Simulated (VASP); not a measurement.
Given:

```
Na2S
1.0
    0.00000     3.18336     3.18336
    3.18336     0.00000     3.18336
    3.18336     3.18336     0.00000
Na S
2 1
Cartesian
  1.59168   1.59168   1.59168
  4.77504   4.77504   4.77504
  3.18336   3.18336   0.00000
```

These are LDA (Ceperley-Alder, Perdew-Zunger), VASP's LDA PAW potentials (set 64) (plane waves; VASP 6.6.1) values and carry that method's errors. Settings: 400 eV cut-off, 8×8×8 Γ-centred mesh, Gaussian smearing of 0.010 eV, potentials Na_pv S.

Problem. Estimate the energy per atom (σ→0), band gap (on the k-mesh) with the smallest direct gap where there is one.

Solution. 
- band gap (on the k-mesh) = 2.52 eV
- smallest direct gap (on the k-mesh) = 2.52 eV
- energy per atom (σ→0) = -3.637 eV/atom

The absolute energy has meaning only against runs of the same code, potentials and settings.

The compound is Na2S in the antifluorite structure. It was relaxed first, which changed the volume by -8 %.
